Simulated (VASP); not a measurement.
Level of theory: PBE GGA, VASP's PBE PAW potentials (set 64) (plane waves; VASP).

A VASP calculation is set up with these files.

**INCAR**
```
! general
SYSTEM=BN
PREC  =Accurate
ENCUT =400
LREAL =Auto   ! projection in real space or not
LASPH =.True.   ! aspherical one-centre terms

! electronic loop
EDIFF =1E-6   ! SCF stop (eV)
NELM  =100
ALGO  =Normal

! smearing
ISMEAR=1   ! Methfessel-Paxton
SIGMA =0.05   ! width (eV)

! functional
GGA   =PE   ! PBE

! ions
ISIF  =2   ! forces and stress, cell fixed

! output
LWAVE =.False.
LCHARG=.False.
```

### KPOINTS
```
Automatic mesh
0
G
  10 5 2
```

File POSCAR:
```
BN
25.5789460
  0.1018961063   0.0000000000   0.0000000000
 -0.1018961454   0.1764892893   0.0000000000
  0.0000000000   0.0000000000   0.5000000000
B N
12 12
Cartesian
  0.0000000000   0.0000000000   0.0000000000
 -0.0509480727   0.0882446446   0.0000000000
  0.0000000000   0.0000000000   0.2500000000
 -0.0509480727   0.0882446446   0.2500000000
  0.0509481485   0.0294147639   0.4166250000
  0.0000000758   0.1176594085   0.4166250000
 -0.0000001149   0.0588298808   0.1666250000
 -0.0509481876   0.1470745254   0.1666250000
  0.0509481485   0.0294147639   0.0832500000
  0.0000000758   0.1176594085   0.0832500000
 -0.0000001149   0.0588298808   0.3332500000
 -0.0509481876   0.1470745254   0.3332500000
  0.0000000000   0.0000000000   0.4373000000
 -0.0509480727   0.0882446446   0.4373000000
  0.0000000000   0.0000000000   0.1873000000
 -0.0509480727   0.0882446446   0.1873000000
  0.0509481485   0.0294147639   0.3539250000
  0.0000000758   0.1176594085   0.3539250000
 -0.0000001149   0.0588298808   0.1039250000
 -0.0509481876   0.1470745254   0.1039250000
  0.0509481485   0.0294147639   0.0207500000
  0.0000000758   0.1176594085   0.0207500000
 -0.0000001149   0.0588298808   0.2707500000
 -0.0509481876   0.1470745254   0.2707500000
```

POTCAR, in this order: B N (PBE.64 set). Program: vasp_std.

Output

File OSZICAR:
```
       N       E                     dE             d eps       ncg     rms          rms(c)
DAV:   1     0.333260102809E+03    0.33326E+03   -0.44223E+04  4392   0.125E+03
DAV:   2    -0.197943399380E+03   -0.53120E+03   -0.51131E+03  5564   0.283E+02
DAV:   3    -0.219045958240E+03   -0.21103E+02   -0.20991E+02  5328   0.617E+01
DAV:   4    -0.219326291568E+03   -0.28033E+00   -0.27974E+00  5368   0.717E+00
DAV:   5    -0.219331610495E+03   -0.53189E-02   -0.53148E-02  5248   0.882E-01    0.221E+01
DAV:   6    -0.209669116635E+03    0.96625E+01   -0.34165E+01  5056   0.200E+01    0.107E+01
DAV:   7    -0.209056491600E+03    0.61263E+00   -0.13115E+00  5368   0.470E+00    0.658E+00
DAV:   8    -0.208916870949E+03    0.13962E+00   -0.52028E-01  4928   0.294E+00    0.779E-01
DAV:   9    -0.208904969059E+03    0.11902E-01   -0.23776E-02  5280   0.577E-01    0.243E-01
DAV:  10    -0.208905993583E+03   -0.10245E-02   -0.50153E-03  5520   0.272E-01    0.909E-02
DAV:  11    -0.208905968558E+03    0.25025E-04   -0.10054E-03  5272   0.110E-01    0.219E-02
DAV:  12    -0.208905984495E+03   -0.15937E-04   -0.69506E-05  5184   0.384E-02    0.857E-03
DAV:  13    -0.208905986710E+03   -0.22142E-05   -0.50762E-06  5232   0.992E-03    0.496E-03
DAV:  14    -0.208905986442E+03    0.26731E-06   -0.67845E-07  3024   0.358E-03
   1 F= -.20890599E+03 E0= -.20890602E+03  d E =0.911172E-04
```

File OUTCAR:
```
------------------------ aborting loop because EDIFF is reached ----------------------------------------
  FORCE on cell =-STRESS in cart. coord.  units (eV):
  Direction    XX          YY          ZZ          XY          YZ          ZX
  --------------------------------------------------------------------------------------
  Total      -22.3160132    -22.3162720    -20.3029382      0.0000049      0.0000000      0.0000000
  in kB     -237.5928189   -237.5955740   -216.1601296      0.0000526      0.0000000      0.0000000
  external PRESSURE =    -230.4495075 kB  Pullay stress =       0.0000000 kB
  volume of cell :      150.49
      direct lattice vectors                 reciprocal lattice vectors
     2.606395000  0.000000000  0.000000000     0.383671700  0.221512974  0.000000000
    -2.606396000  4.514410000  0.000000000     0.000000000  0.221512889  0.000000000
     0.000000000  0.000000000 12.789473000     0.000000000  0.000000000  0.078189305
  FREE ENERGIE OF THE ION-ELECTRON SYSTEM (eV)
  ---------------------------------------------------
  free  energy   TOTEN  =      -208.9059864424 eV

  energy  without entropy=     -208.9060775596  energy(sigma->0) =     -208.90601681
```
(Selected blocks of OUTCAR.)

At this cut-off the stress carries a Pulay error, which pulls relaxed volumes low.

The structure was generated: BN was put into an ordered model structure, which need not be its known phase. The cell was not relaxed at this level. The run is one of a series of settings (against the base run: LREAL = Auto, and a 1×2×1 supercell with the Γ-centred mesh divided to match, from 10×10×2 to 10×5×2), some of them coarse on purpose.
